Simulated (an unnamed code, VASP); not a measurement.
# InSbH2 (honeycomb InSb sheet capped with H on both sides) in two plane-wave programs, part 2 of 2

Aim: how closely do two programs agree when they are given the same cell, functional and k mesh? Of the first pair: The structure shown is the start of the unnamed-code relaxation below; VASP solves that cell, so the two are compared at the walk's first step.

VASP 6.6.1 and the unnamed code.

So far. Step 4 (Side by side): The forces differ by 43 meV/Å r.m.s., which is 29.7 % of the r.m.s. force of 0.146 eV/Å (both taken over all components). Where the cell holds vacuum, a pressure given here is an average over it and none of the material. Step 5 (unnamed code: relaxation, PBE): This is the run of step 2 again, met here at its other cell.

**7. Comparison**

What differs besides the data sets and the points named for the pairs above, as far as they apply: the data sets hold 30 valence electrons in the unnamed code (on its default PAW (the set named soft_2) files) and 20 in VASP; the cutoff is 420 eV in the unnamed code and 500 eV in VASP; the unnamed code's pressure holds a Pulay correction, VASP's none. Total energies have different zeros and are not compared.

The two programs side by side:

```
              quantity  unnamed  VASP  difference
        pressure (GPa)    0.01   0.01        0.00
gap on the k mesh (eV)   0.995  0.993      +0.002
```

Forces (eV/Å; atoms numbered as in POSCAR):

```
atom       unnamed x, y, z          VASP x, y, z
 In1   0.000, 0.000, 0.047   0.000, 0.000, 0.059
 Sb2  0.000, 0.000, -0.046   0.000, 0.000, 0.052
  H3  0.000, 0.000, -0.008  0.000, 0.000, -0.018
  H4   0.000, 0.000, 0.007  0.000, 0.000, -0.093
```

The forces differ by 41 meV/Å r.m.s., which is 114.6 % of the r.m.s. force of 0.035 eV/Å (both taken over all components). A gap on the mesh is an upper bound, since the band edges may lie between its points. Where the cell holds vacuum, a pressure given here is an average over it and none of the material.

**8. The unnamed code: relaxation, PBE**

This run makes the geometry at which the two programs are then compared.

The structure compared here is the end of the unnamed-code relaxation.

The input, input.yaml:

```yaml
crystal:
  lattice:
    - [4.7316357551, 0.0, 0.0]
    - [-2.3658178775, 4.0977167654, 0.0]
    - [0.0, 0.0, 17.03]
  atoms:
    - { symbol: In, position: [0.3333333333, 0.6666666667, 0.5248124446] }
    - { symbol: Sb, position: [0.6666666667, 0.3333333333, 0.4742496492] }
    - { symbol: H, position: [0.3333333333, 0.6666666667, 0.6271362554] }
    - { symbol: H, position: [0.6666666667, 0.3333333333, 0.3738016508] }
kpoints:
  mp_grid: { grid: [6, 6, 1] }
scf:
  occupations: { method: fermi_dirac, width: 0.05 }
  max_iter: 100
hamiltonian:
  xc: pbe
relax:
  adjacent_minimum: "off"
  f_tol: 0.01
  max_steps: 60
  cell: { fix: [c, alpha, beta] }
```

Command:

```sh
> dft run input.yaml --threads 4 --pin off --max-ram 10240MiB --backend cpu --events-out ev --progress --plain --runs-dir out
```

Numbers of over 12 decimals in the logs are rounded to 6 here.

What it wrote:

```text
[...]
Crystal: 4 atoms, lattice volume = 330.193 Å³
Basis set: ecut = 420 eV, 6459 PW (Γ), exchange–correlation on 64×64×240 points (8 copies of the dense FFT grid, shifted against one another)
Bands: 19, of which v1, the nominal top of the filled ones, is band 15 counted from 1 (14 counted from 0)
Symmetry: 6 space group operations
[...]
k-points: 7 of 36 (time reversal used)
[...]
--- Relaxed structure (3 steps of the walk, 2 accepted, 1 SCFs on fresh bases) ---
[...]
cell:  # Å, volume = 329.2905 Å³
    - [4.725164, -2.8827879229343534e-11, 0]
    - [-2.362582, 4.092112, 0]
    - [0, 0, 17.03]
  atoms:
    - { symbol: In, position: [0.333333, 0.666667, 0.525279] }
    - { symbol: Sb, position: [0.666667, 0.333333, 0.473784] }
    - { symbol: H, position: [0.333333, 0.666667, 0.627559] }
    - { symbol: H, position: [0.666667, 0.333333, 0.373378] }
[key lines of the parts left out:]
SCF converged after 5 iterations
Free energy (F): -12113.329546 eV
Fermi energy:    -2.115262 eV
P = ⅓ Tr σ = -0.0198 GPa (-0.198 kbar)
```

Run time: 3.5 s. Hardware: 4 threads of Intel Xeon Platinum 8488C (Sapphire Rapids), shared host; peak memory 0.63 GiB.

**9. VASP: single point, PBE, cell relaxed in part, pair 3**

The same cell, functional, mesh and smearing now go to VASP, with its own data sets.

The input, INCAR:

```
SYSTEM = InSbH2
PREC = Accurate
ENCUT = 500
EDIFF = 1E-06
NELM = 120
ISMEAR = -1
SIGMA = 0.05
LREAL = .FALSE.
ALGO = Normal
GGA = PE
NBANDS = 16
LORBIT = 11
LWAVE = .FALSE.
LCHARG = .FALSE.
ISIF = 2
LASPH = .TRUE.
GGA_COMPAT = .FALSE.
EFERMI = MIDGAP
```

The input, POSCAR:

```
InSbH2
1.0
    4.7251644880      0.0000000000      0.0000000000
   -2.3625822440      4.0921124837      0.0000000000
    0.0000000000      0.0000000000     17.0300000000
In Sb H
1 1 2
Direct
    0.3333333333      0.6666666667      0.5252785834
    0.6666666667      0.3333333333      0.4737844057
    0.3333333333      0.6666666667      0.6275592008
    0.6666666667      0.3333333333      0.3733778101
```

The input, KPOINTS:

```
Automatic mesh
0
Gamma
6 6 1
0 0 0
```

Potentials, in the order of the species: In_d, Sb and H (PBE family, release 64).

Command:

```sh
> mpirun -np 1 vasp_std
```

What it wrote:

```text
[... set-up lines as in an earlier step ...]
 entering main loop
       N       E                     dE             d eps       ncg     rms          rms(c)
DAV:   1     0.118448813642E+03    0.11845E+03   -0.71902E+03   232   0.869E+02
DAV:   2    -0.303244263809E+01   -0.12148E+03   -0.11845E+03   264   0.218E+02
DAV:   3    -0.130769252466E+02   -0.10044E+02   -0.10018E+02   296   0.776E+01
DAV:   4    -0.133424546717E+02   -0.26553E+00   -0.26549E+00   272   0.178E+01
[...]
DAV:  22    -0.127040584760E+02   -0.26004E-05   -0.71822E-08   232   0.101E-03    0.580E-04
DAV:  23    -0.127040596850E+02   -0.12090E-05   -0.35764E-08   248   0.617E-04    0.124E-04
DAV:  24    -0.127040600803E+02   -0.39531E-06   -0.11386E-08   240   0.502E-04
   1 F= -.12704060E+02 E0= -.12704059E+02  d E =-.315223E-05
```

OUTCAR, selected parts (step 9):

```text
  Total       -0.1049571     -0.1049571      0.1133499      0.0000000      0.0000000     -0.0000000
  in kB       -0.5106736     -0.5106736      0.5515090      0.0000000      0.0000000     -0.0000000
  external PRESSURE =      -0.1566127 kB  Pullay stress =       0.0000000 kB

 POSITION                                       TOTAL-FORCE (eV/Angst)
 -----------------------------------------------------------------------------------
     -0.00000      2.72807      8.94549         0.000000     -0.000000      0.008913
      2.36258      1.36404      8.06855        -0.000000     -0.000000      0.102853
     -0.00000      2.72807     10.68733        -0.000000      0.000000     -0.009727
      2.36258      1.36404      6.35862        -0.000000     -0.000000     -0.102039
 -----------------------------------------------------------------------------------
    total drift:                                0.000000     -0.000000      0.000862

  FREE ENERGIE OF THE ION-ELECTRON SYSTEM (eV)
  ---------------------------------------------------
  free  energy   TOTEN  =       -12.7040600803 eV

  energy  without entropy=      -12.7040569281  energy(sigma->0) =      -12.70405850

[... 3 further parts left out ...]
[key lines of the parts left out:]
E-fermi :  -2.6027
```

**10. Side by side**

What differs besides the data sets and the points named for the pairs above, as far as they apply: the data sets hold 30 valence electrons in the unnamed code (on its default PAW (the set named soft_2) files) and 20 in VASP. Total energies have different zeros and are not compared.

Compared:

```
              quantity  unnamed  VASP  difference
        pressure (GPa)   -0.02  -0.02        0.00
gap on the k mesh (eV)   1.026  1.024      +0.001
```

Forces (eV/Å; atoms numbered as in POSCAR):

```
atom       unnamed x, y, z          VASP x, y, z
 In1  0.000, 0.000, -0.002   0.000, 0.000, 0.009
 Sb2   0.000, 0.000, 0.003   0.000, 0.000, 0.103
  H3   0.000, 0.000, 0.000  0.000, 0.000, -0.010
  H4  0.000, 0.000, -0.001  0.000, 0.000, -0.102
```

The forces differ by 41 meV/Å r.m.s., where the r.m.s. force is 0.001 eV/Å in the unnamed code and 0.042 eV/Å in VASP: the atoms lie near their places of rest in the unnamed code, so a percentage would say little (all taken over all components). A gap on the mesh is an upper bound, since the band edges may lie between its points. Where the cell holds vacuum, a pressure given here is an average over it and none of the material.

**11. What came out**

```
r.m.s. force difference (single point, PBE, start cell, pair 1)           : 43 meV/Å
r.m.s. force difference (single point, PBE, cell relaxed in part, pair 2) : 41 meV/Å
r.m.s. force difference (single point, PBE, cell relaxed in part, pair 3) : 41 meV/Å
```

**Reading.** The r.m.s. force difference is 43 meV/Å (single point, PBE, start cell, pair 1), beyond the 12 meV/Å picked in this series as the mark of a large difference. The data sets hold unlike numbers of valence electrons (30 in the unnamed code and 20 in VASP), so part of the differences may come from the potentials. What causes the difference of the single point, PBE, start cell, pair 1 pair stays open here. What causes the difference of the single point, PBE, cell relaxed in part, pair 2 pair stays open here. What causes the difference of the single point, PBE, cell relaxed in part, pair 3 pair stays open here. 1 further pair of this series is not shown here. How closely two codes agree says nothing of how well the functional describes the real material.

[Lines on the potential files, build, host, timing and source positions are cut from VASP's logs without a mark.]

[Logs are printed without paths, hosts, clocks, repeated set-up lines and the standing remarks that a program may print on its own settings, such as how far it seeks lower states.]

[Hosts, paths, dates, database ids (printed as entryN), source tags and the programs' standing remarks are cut or masked in the printed files.]

[VASP runs that did not converge can be left out without a line of their own.]
